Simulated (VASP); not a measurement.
Data:

```
MnAs
1.0
    1.86000    -3.22161     0.00000
    1.86000     3.22161     0.00000
    0.00000     0.00000     5.70000
Mn As
2 2
Direct
  0.00000   0.00000   0.50000
  0.00000   0.00000   0.00000
  0.33333   0.66667   0.25000
  0.66667   0.33333   0.75000
```
Starting moments (μB, in the order of the record's atoms Mn Mn As As): 3.6 3.6 0.0 0.0.

Computed with PBE GGA, VASP's PBE PAW potentials (set 64) (plane waves; VASP). Settings: 400 eV cut-off, 9×9×5 Γ-centred mesh, first-order Methfessel-Paxton smearing of 0.10 eV, potentials Mn_pv As.

One setting is varied; ΔE counts from the base run. The base run took about 40 core-seconds. Costs are core time on shared hosts, one run each; read them as rough ratios.

```csv
setting,cost over the base run,electronic steps,ΔE (meV/atom),pressure (GPa)
"ISPIN = 1, the spin start removed",about 1/3,13,415.4,-20.35
MAGMOM = 0 0 0 0,within a factor of 2,15,415.4,-20.36
MAGMOM = 3.6 -3.6 0.0 0.0,within a factor of 2,15,35.1,-6.31
NUPDOWN = 7,within a factor of 2,15,17.1,-0.70
NUPDOWN = 2,within a factor of 2,15,311.4,-18.40
MAGMOM = 5.6 5.6 0.0 0.0,within a factor of 2,15,0.0,-4.59
NUPDOWN = 5,within a factor of 2,16,52.4,-10.76
MAGMOM = 0.72 0.72 0.0 0.0,within a factor of 2,19,0.0,-4.56
base run,reference,15,0.0,-4.58
NUPDOWN = 0,within a factor of 2,23,415.4,-20.35
NUPDOWN = 1,about 2 times,39,385.5,-19.42
```

The compound is MnAs in the NiAs type structure. The cell was not relaxed at this level.
